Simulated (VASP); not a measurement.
```cif
data_C2
_chemical_formula_sum 'C2'
_space_group_name_H-M_alt 'P 1'
_space_group_IT_number 1
_cell_length_a 2.52681
_cell_length_b 2.52681
_cell_length_c 2.52681
_cell_angle_alpha 60.000
_cell_angle_beta 60.000
_cell_angle_gamma 60.000
loop_
_space_group_symop_operation_xyz
  'x, y, z'
loop_
_atom_site_label
_atom_site_type_symbol
_atom_site_fract_x
_atom_site_fract_y
_atom_site_fract_z
_atom_site_occupancy
C1 C 0.00000 0.00000 0.00000 1
C2 C 0.25000 0.25000 0.25000 1
```

Computed with PBE GGA, VASP's PBE PAW potentials (set 64) (plane waves; VASP 6.6.1). Numerical set-up: 600 eV cut-off, 12×12×12 Γ-centred mesh, Gaussian smearing of 0.050 eV, potentials C.

Each relaxation starts from this cell; other phases were not tried. The starting cell is not at zero pressure but slightly stretched (-0.68 GPa in this set-up), so each change below also includes the release of that tension, which matters most at 1 GPa. Relaxed cells are given as the conventional cubic cell, the starting one as the primitive cell.

Problem. The cell is relaxed at 1 GPa. What happens?

Solution. The volume per atom goes from 5.70 to 5.68 Å³ (-0.4 %), and the cell becomes a = b = c = 3.569 Å, α = β = γ = 90.00°, space group Fd-3m. The gap on the mesh goes from 4.14 to 4.15 eV.

Problem. The cell is relaxed at 10 GPa. What happens?

Solution. The volume per atom goes from 5.70 to 5.57 Å³ (-2.3 %), and the cell becomes a = b = c = 3.5454 Å, α = β = γ = 90.00°, space group Fd-3m. The gap on the mesh goes from 4.14 to 4.19 eV.

Failed runs are left out, and for metals the shear rows, which the mesh's noise covers.

The compound is C in the diamond structure.
